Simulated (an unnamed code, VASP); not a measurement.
## Two plane-wave programs on Sc2TlSb

```
Sc Tl Sb
1.0
     4.73765    3.77489    0.10766
     4.73234   -3.76820   -0.01752
    -0.05422   -0.09482   -5.78041
Sc Tl Sb
4 2 2
Cartesian
  3.1952 2.4883 -4.7601
  1.3881 1.0344 -1.5051
  7.7975 0.8713 -1.3447
  5.9281 2.2302 -4.1022
  4.6960 -0.1855 0.0074
  4.7095 -0.2247 -2.7403
  5.0001 -2.1359 -4.2075
  4.8090 1.8736 -1.4934
```

The cell was built by a generator and needn't be a form met in nature.

Alike in both runs: task single point; functional r2SCAN; k mesh 3 × 3 × 3; occupations methfessel-paxton of order 1, width 0.1 eV; no spin polarisation.

```csv
,VASP,unnamed code
version,VASP 6.6.1,unnamed code
potentials or method,"VASP PAW PBE potentials, release 64 (Sc_sv, Tl_d, Sb)",PAW plane waves
plane-wave cutoff (eV),520,500
valence electrons in the cell,80,100
```

```csv
,VASP,unnamed code,unnamed code less VASP
gap on the k mesh at the Fermi level (eV),none,none,-
pressure (GPa),10.0,9.7,-0.27
largest component of the traceless stress (GPa),14.77,14.71,-0.067
rms of the force components (eV/Å),2.747,2.737,-0.0103
```

Atom by atom the forces differ by 0.015 eV/Å (rms over components). A gap of «none» marks a metal or a gap that the smearing closes. The two sets of potentials don't hold the same shells in valence.

Caveats: the k mesh is coarse (spacing up to 0.36 Å⁻¹), so the values aren't converged; the PAW data sets were made with another functional, which shifts forces and pressure a little (VASP). Spin-orbit coupling is left out, which matters for the levels of Sb, Tl.
